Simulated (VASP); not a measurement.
# YTl (Pm-3m) in VASP: notebook

Runs on YTl. Level: PBEsol. Tasks: single point.

All numbers are computed with VASP 6.6.1; they aren't measurements. Logs are shortened: lines on timing, memory, paths and dates and some standing lists are left out, and cuts for length are marked.

## (1) The structure

The structure is cubic, space group Pm-3m (No. 221). The conventional cell has a = 3.684 Å, b = 3.684 Å, c = 3.684 Å, α = 90.00°, β = 90.00°, γ = 90.00°. Y (site symmetry m-3m) has 8 Tl at 3.19 Å as nearest neighbours. Tl (site symmetry m-3m) is surrounded by 8 Y at 3.19 Å.

The cell comes from a database or a generator and needn't be the stable form of this composition.

## (2) Single point, PBEsol

INCAR

```
PREC = Accurate
ENCUT = 520
EDIFF = 1E-6
ISMEAR = 0
SIGMA = 0.05
LREAL = False
LASPH = True
NELM = 60
ALGO = Normal
ISIF = 2
LWAVE = False
LCHARG = False
GGA = PS
NBANDS = 19
```

KPOINTS

```
regular mesh
0
Gamma
  8 8 8
```

POSCAR

```
YTl
1.0
    3.6842962924      0.0000000000      0.0000000000
    0.0000000000      3.6842962924      0.0000000000
    0.0000000000      0.0000000000      3.6842962924
Y Tl
1 1
Direct
    0.0000000000      0.0000000000      0.0000000000
    0.5000000000      0.5000000000      0.5000000000
```

Potentials or basis: VASP PAW PBE potentials, release 64 (Y_sv, Tl_d).

On the command line:

```bash
$ cat potpaw_PBE.64/Y_sv/POTCAR potpaw_PBE.64/Tl_d/POTCAR > POTCAR
$ mpirun -np 1 vasp_std > vasp.out
```

OUTCAR:

```text
PREC = Accurate
   ENCUT = 520
   EDIFF = 1E-6
   ISMEAR = 0
   LREAL = False
   LASPH = True
   NELM = 60
   ISIF = 2
   GGA = PS

 ion  position               nearest neighbor table
   1  0.000  0.000  0.000-   2 3.19   2 3.19   2 3.19   2 3.19   2 3.19   2 3.19   2 3.19   2 3.19

   2  0.500  0.500  0.500-   1 3.19   1 3.19   1 3.19   1 3.19   1 3.19   1 3.19   1 3.19   1 3.19

  LATTYP: Found a simple cubic cell.
 ALAT       =     3.6842962924

  Lattice vectors:

 A1 = (   3.6842962924,   0.0000000000,   0.0000000000)
 A2 = (   0.0000000000,   3.6842962924,   0.0000000000)
 A3 = (   0.0000000000,   0.0000000000,   3.6842962924)

Analysis of symmetry for initial positions (statically):
=====================================================================
 Subroutine PRICEL returns:
 Original cell was already a primitive cell.

 Routine SETGRP: Setting up the symmetry group for a
 simple cubic supercell.

 Subroutine GETGRP returns: Found 48 space group operations
 (whereof 48 operations were pure point group operations)
 out of a pool of 48 trial point group operations.

The static configuration has the point symmetry O_h .

Analysis of symmetry for dynamics (positions and initial velocities):
=====================================================================
 Subroutine PRICEL returns:
 Original cell was already a primitive cell.

 Routine SETGRP: Setting up the symmetry group for a
 simple cubic supercell.

 Subroutine GETGRP returns: Found 48 space group operations
 (whereof 48 operations were pure point group operations)
 out of a pool of 48 trial point group operations.

The dynamic configuration has the point symmetry O_h .

 Subroutine INISYM returns: Found 48 space group operations
 (whereof 48 operations are pure point group operations),
 and found     1 'primitive' translations

----------------------------------------------------------------------------------------

                                     Primitive cell

  volume of cell :      50.0108

  direct lattice vectors                    reciprocal lattice vectors
     3.684296292  0.000000000  0.000000000     0.271422253  0.000000000  0.000000000
     0.000000000  3.684296292  0.000000000     0.000000000  0.271422253  0.000000000
     0.000000000  0.000000000  3.684296292     0.000000000  0.000000000  0.271422253

  length of vectors
     3.684296292  3.684296292  3.684296292     0.271422253  0.271422253  0.271422253

  position of ions in fractional coordinates (direct lattice)
     0.000000000  0.000000000  0.000000000
     0.500000000  0.500000000  0.500000000

  ion indices of the primitive-cell ions
   primitive index   ion index
                 1           1
                 2           2

----------------------------------------------------------------------------------------

 KPOINTS: regular mesh

Automatic generation of k-mesh.
 Grid dimensions read from file:
 generate k-points for:    8    8    8

 Generating k-lattice:

  Cartesian coordinates                     Fractional coordinates (reciprocal lattice)
     0.033927782  0.000000000  0.000000000     0.125000000  0.000000000  0.000000000
     0.000000000  0.033927782  0.000000000     0.000000000  0.125000000  0.000000000
     0.000000000  0.000000000  0.033927782     0.000000000  0.000000000  0.125000000

  Length of vectors
     0.033927782  0.033927782  0.033927782

  Shift w.r.t. Gamma in fractional coordinates (k-lattice)
     0.000000000  0.000000000  0.000000000

 Subroutine IBZKPT returns following result:
 ===========================================

 Found     35 irreducible k-points:

 Following reciprocal coordinates:
            Coordinates               Weight
  0.000000  0.000000  0.000000      1.000000
  0.125000  0.000000  0.000000      6.000000
  0.250000  0.000000  0.000000      6.000000
  0.375000  0.000000  0.000000      6.000000
  0.500000  0.000000  0.000000      3.000000
  0.125000  0.125000  0.000000     12.000000
[... 16 lines left out ...]
  0.375000  0.375000  0.125000     24.000000
  0.500000  0.375000  0.125000     24.000000
 [... further k-points ...]
   k-points           NKPTS =     35   k-points in BZ     NKDIM =     35   number of bands    NBANDS=     19
   number of dos      NEDOS =    301   number of ions     NIONS =      2
   total plane-waves  NPLWV =  21952
   dimension x,y,z NGX =    28 NGY =   28 NGZ =   28
   dimension x,y,z NGXF=    56 NGYF=   56 NGZF=   56
   ions per type =               1   1
   NGX,Y,Z   is equivalent  to a cutoff of  12.63, 12.63, 12.63 a.u.
   NGXF,Y,Z  is equivalent  to a cutoff of  25.27, 25.27, 25.27 a.u.
 SYSTEM =  unknown system
   PREC   = accura    normal or accurate (medium, high low for compatibility)
   ISTART =      0    job   : 0-new  1-cont  2-samecut
   ICHARG =      2    charge: 1-file 2-atom 10-const
   ISPIN  =      1    spin polarized calculation?
   LNONCOLLINEAR =      F non collinear calculations
   LSORBIT =      F    spin-orbit coupling
   LASPH  =      T    aspherical Exc in radial PAW
   ENCUT  =  520.0 eV  38.22 Ry    6.18 a.u.   6.85  6.85  6.85*2*pi/ulx,y,z
   NELM   =     60;   NELMIN=  2; NELMDL= -5     # of ELM steps
   EDIFF  = 0.1E-05   stopping-criterion for ELM
   LREAL  =      F    real-space projection
   EDIFFG = 0.1E-04   stopping-criterion for IOM
   NSW    =      0    number of steps for IOM
   IBRION =     -1    ionic relax: 0-MD 1-quasi-New 2-CG
   NFREE  =      0    steps in history (QN), initial steepest desc. (CG)
   ISIF   =      2    stress and relaxation
   ISYM   =      2    0-nonsym 1-usesym 2-fastsym
   POTIM  = 0.5000    time-step for ionic-motion
   TEBEG  =    0.0;   TEEND  =   0.0 temperature during run
   PSTRESS=    0.0 pullay stress
   NELECT =      24.0000    total number of electrons
   NUPDOWN=      -1.0000    fix difference up-down
   EMIN   =  10.00;   EMAX   =-10.00  energy-range for DOS
   EFERMI =   0.00;   METHOD = LEGACY
   ISMEAR =     0;   SIGMA  =   0.05  broadening in eV -4-tet -1-fermi 0-gaus
   EFERMI_NEDOS =   21; number of points for ismear=-14 and -15
   IALGO  =     38    algorithm
   IMIX   =      4    mixing-type and parameters
     AMIX     =   0.40;   BMIX     =  1.00
     AMIX_MAG =   1.60;   BMIX_MAG =  1.00
  volume/ion in A,a.u.               =      25.01       168.74
  Fermi-wavevector in a.u.,A,eV,Ry     =   1.281713  2.422086 22.351481  1.642788
  Thomas-Fermi vector in A             =   2.414067
   LORBIT       =      0    0 simple, 1 ext, 2 COOP (PROOUT), +10 PAW based schemes
   GGA     = PS    functional components
   LHFCALC =     F    Hartree Fock is set to
   AEXX    =    0.0000 exact exchange contribution
   IVDW    =     0    specifies the selected vdW correction
   LEPSILON=     F    determine dielectric tensor
   LRPA    =     F    only Hartree local field effects (RPA)
 non-spin polarized calculation
 Gauss-broadening in eV      SIGMA  =   0.05
  energy-cutoff  :      520.00
  volume of cell :       50.01
 maximum number of plane-waves:      1376
 NGX is ok and might be reduce to    28
   NGX = 13   NGY = 13   NGZ = 13

 number of electron      24.0000001 magnetization

 Free energy of the ion-electron system (eV)
  ---------------------------------------------------
  ext. energy  EPLUGINS =         0.00000000
  ---------------------------------------------------
  free energy    TOTEN  =       -10.36797284 eV

  energy without entropy =      -10.36540285  energy(sigma->0) =      -10.36668784

 E-fermi :   6.3871     XC(G=0): -10.8793

 val. band max:        6.3844334816   @ k =   0.3750   0.1250   0.0000
 cond. band min:       6.4233937428   @ k =   0.5000   0.1250   0.1250
 fundamental gap:      0.0389602612
 Fermi energy:         6.3870892829

 k-point     1 :       0.0000    0.0000    0.0000
  band No.  band energies     occupation
      1     -36.3555      2.00000
      2     -16.2985      2.00000
      3     -16.2985      2.00000
      4     -16.2985      2.00000
      5      -5.3861      2.00000
      6      -5.3861      2.00000
[... 11 lines left out ...]
     18      10.1789      0.00000
     19      12.6147      0.00000

 k-point     2 :       0.1250    0.0000    0.0000
  band No.  band energies     occupation
      1     -36.3529      2.00000
      2     -16.3414      2.00000
      3     -16.2960      2.00000
      4     -16.2960      2.00000
      5      -5.3783      2.00000
      6      -5.3375      2.00000
[... 11 lines left out ...]
     18      11.3114      0.00000
     19      13.7046      0.00000

 k-point     3 :       0.2500    0.0000    0.0000
  band No.  band energies     occupation
      1     -36.3468      2.00000
      2     -16.4429      2.00000
      3     -16.2898      2.00000
      4     -16.2898      2.00000
      5      -5.3594      2.00000
      6      -5.2220      2.00000
[... 11 lines left out ...]
     18      12.7953      0.00000
     19      14.8077      0.00000

 k-point     4 :       0.3750    0.0000    0.0000
  band No.  band energies     occupation
      1     -36.3407      2.00000
      2     -16.5420      2.00000
      3     -16.2836      2.00000
      4     -16.2836      2.00000
      5      -5.3404      2.00000
      6      -5.1441      2.00000
[... 11 lines left out ...]
     18      14.4365      0.00000
     19      14.4861      0.00000

 k-point     5 :       0.5000    0.0000    0.0000
  band No.  band energies     occupation
      1     -36.3382      2.00000
      2     -16.5823      2.00000
      3     -16.2810      2.00000
      4     -16.2810      2.00000
      5      -5.3325      2.00000
      6      -5.1525      2.00000
[... 11 lines left out ...]
     18      14.2062      0.00000
     19      16.0469      0.00000
[... 334 lines left out ...]
      2     -16.5116      2.00000
      3     -16.4065      2.00000
      4     -16.3070      2.00000
      5      -5.2595      2.00000
      6      -5.2147      2.00000
[... 11 lines left out ...]
     18      13.6536      0.00000
     19      14.1704      0.00000

 k-point    22 :       0.5000    0.2500    0.1250
  band No.  band energies     occupation
      1     -36.3278      2.00000
      2     -16.5487      2.00000
      3     -16.4016      2.00000
      4     -16.3031      2.00000
      5      -5.2826      2.00000
      6      -5.2098      2.00000
[... 11 lines left out ...]
     18      13.3986      0.00000
     19      14.2223      0.00000

 k-point    23 :       0.3750    0.3750    0.1250
  band No.  band energies     occupation
      1     -36.3245      2.00000
      2     -16.4988      2.00000
      3     -16.4907      2.00000
      4     -16.2968      2.00000
      5      -5.3175      2.00000
      6      -5.2084      2.00000
[... 11 lines left out ...]
     18      12.8666      0.00000
     19      14.0695      0.00000

 k-point    24 :       0.5000    0.3750    0.1250
  band No.  band energies     occupation
      1     -36.3222      2.00000
      2     -16.5307      2.00000
      3     -16.4879      2.00000
      4     -16.2926      2.00000
      5      -5.3416      2.00000
      6      -5.2158      2.00000
[... 11 lines left out ...]
     18      12.8056      0.00000
     19      13.9414      0.00000

 [... further k-points ...]
[... 5 lines left out ...]
  --------------------------------------------------------------------------------------
  -------------------------------------------------------------------------------------
  Total        0.8811966      0.8811966      0.8811966      0.0000000      0.0000000      0.0000000
  in kB       28.2305760     28.2305760     28.2305760      0.0000000      0.0000000      0.0000000
  external PRESSURE =      28.2305760 kB  Pullay stress =       0.0000000 kB

 VOLUME and BASIS-vectors are now :
 -----------------------------------------------------------------------------
  energy-cutoff  :      520.00
  volume of cell :       50.01
      direct lattice vectors                 reciprocal lattice vectors
     3.684296292  0.000000000  0.000000000     0.271422253  0.000000000  0.000000000
     0.000000000  3.684296292  0.000000000     0.000000000  0.271422253  0.000000000
     0.000000000  0.000000000  3.684296292     0.000000000  0.000000000  0.271422253

 POSITION                                       TOTAL-FORCE (eV/Angst)
 -----------------------------------------------------------------------------------
      0.00000      0.00000      0.00000         0.000000      0.000000      0.000000
      1.84215      1.84215      1.84215         0.000000      0.000000      0.000000
 -----------------------------------------------------------------------------------
    total drift:                                0.000000      0.000000      0.000000

  FREE ENERGIE OF THE ION-ELECTRON SYSTEM (eV)
  ---------------------------------------------------
  free  energy   TOTEN  =       -10.3679728363 eV

  energy  without entropy=      -10.3654028509  energy(sigma->0) =      -10.36668784
```

It took 25 s on 1 thread of Intel Xeon Platinum 8375C at 2.90GHz (Ice Lake), shared host; peak memory 0.19 GiB.

Results:

* Free energy: -10.3680 eV
* Pressure: 2.8 GPa
* Band gap on the k mesh: none (metal or under the smearing width)

Caveat: the PAW data sets were made with another functional, which shifts forces and pressure a little. Spin-orbit coupling is left out, which matters for the levels of Tl.

(Part 1 of 2 ends here.)
